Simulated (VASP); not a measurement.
OSZICAR of a VASP run on BGe₄₃H₁₆:

### OSZICAR
```
       N       E                     dE             d eps       ncg     rms          rms(c)
DAV:   1    -0.247261716189E+03   -0.24726E+03   -0.10199E-04  2712   0.254E-02    0.794E-03
DAV:   2    -0.247261708840E+03    0.73499E-05   -0.54090E-05  3105   0.267E-02    0.546E-03
DAV:   3    -0.247261705297E+03    0.35425E-05   -0.33445E-05  2992   0.202E-02    0.307E-03
DAV:   4    -0.247261703724E+03    0.15732E-05   -0.12970E-05  2768   0.977E-03    0.170E-03
DAV:   5    -0.247261704001E+03   -0.27717E-06   -0.27201E-06  2272   0.347E-03
   1 F= -.24726170E+03 E0= -.24725705E+03  d E =-.930916E-02  mag=     1.0000
```

### Question
Which electronic solver shows in the log?

### Answer
It is blocked Davidson (ALGO = Normal, or the opening steps of other solvers). The INCAR had ALGO = Normal.

### Question
How was spin treated?

### Answer
Collinear spin (ISPIN = 2): the summary line carries one mag value, 1.00 μB in the cell.

### Question
Can the final energy be trusted as converged?

### Answer
The run converged. It stopped with EDIFF = 1E-6, NELM = 100 (PBE GGA, plane waves, VASP's PBE PAW potentials (set 64)). That holds for the electrons only: this is a single-point run at fixed atoms, and forces of up to 0.23 eV/Å remain, so the energy is not that of a relaxed structure.

The cell is a thin slab with vacuum, built from Ge (diamond). The total moment is imposed (NUPDOWN), so this need not be the lowest spin state.
